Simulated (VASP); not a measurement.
These are r2SCAN meta-GGA, VASP's PBE PAW potentials (set 64) (plane waves; VASP 6.6.1) values and carry that method's errors.

VASP input:

INCAR:
```
SYSTEM = EuO
PREC = Accurate
ENCUT = 600
EDIFF = 1E-7
NELM = 100
ALGO = Normal
LREAL = .FALSE.
LASPH = .TRUE.
ISMEAR = 0
SIGMA = 0.05
METAGGA = R2SCAN
LMIXTAU = .TRUE.
LMAXMIX = 6
LWAVE = .FALSE.
LCHARG = .FALSE.
ISIF = 2
IBRION = 2
NSW = 30
EDIFFG = -0.01
```

### POSCAR
```
EuO
1.0
  0.0246768896   2.4676889616   2.4676889616
  2.4923658513   0.0000000000   2.4923658513
  2.4676889616   2.4676889616   0.0246768896
Eu O
1 1
Cart
  0.0000000000   0.0000000000   0.0000000000
  2.4923658512   2.4676889616   2.4923658513
```

File KPOINTS:
```
Automatic mesh
0
Gamma
8 8 8
0 0 0
```

POTCAR, in this order: Eu_2 O (PBE.64 set). Program: vasp_std.

### Question
What will the output report for the number of irreducible k-points (NKPTS), number of bands (NBANDS), largest plane-wave count, number of space-group operations, FFT grid (NGX, NGY, NGZ)?

### Answer

| Property | Result |
|---|---|
| number of irreducible k-points (NKPTS) | 95 |
| number of bands (NBANDS) | 11 |
| largest plane-wave count | 1020 |
| number of space-group operations | 8 |
| FFT grid (NGX, NGY, NGZ) | 28 × 28 × 28 |

The compound is EuO in the rock salt structure. This cell was strained or had an atom moved on purpose. The 4f electrons are frozen in the core of the lanthanide potential, so 4f levels, which can set the real gap, and their magnetism are missing.
